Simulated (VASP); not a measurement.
Li2Se (antifluorite), at 0.96 of the tabulated volume:

```
Li2Se
1.0
    0.00000     2.95945     2.95945
    2.95945     0.00000     2.95945
    2.95945     2.95945     0.00000
Li Se
2 1
Direct
  0.25000   0.25000   0.25000
  0.75000   0.75000   0.75000
  0.00000   0.00000   0.00000
```

The lowest empty band near X, direction across the valley's axis, from mBJ (TB09) with spin-orbit coupling in VASP (PAW); its two spin partners are averaged. The gap over the points computed is 4.02 eV, and the next band on that side lies 2.93 eV away at the edge.

Run with 520 eV cut-off, 7×7×7 Γ-centred mesh, Gaussian smearing of 0.050 eV, potentials Li_sv Se.

| distance from the edge in k (1/Å) | distance in energy (meV) |
|---|---|
| 0.018 | 3.5 |
| 0.025 | 6.8 |
| 0.035 | 13.3 |
| 0.050 | 27.0 |
| 0.070 | 52.9 |

**Question.** Fit E(1 + αE) = ħ²k²/2m* (ħ²/2m0 = 3.810 eV Å²) and predict the row at 0.095 1/Å.

**Answer.** The rows don't resolve α, so a parabola serves: the electron mass is m* = 0.353 m0, and so 97.5 meV. The run gave 96.9 meV, -0.6 meV from the fit.

Left out are points under 3 meV from the edge, since the levels carry 0.1 meV, and points farther than half the way to the next band.

The compound is Li2Se in the antifluorite structure. The cell was not relaxed at this level.
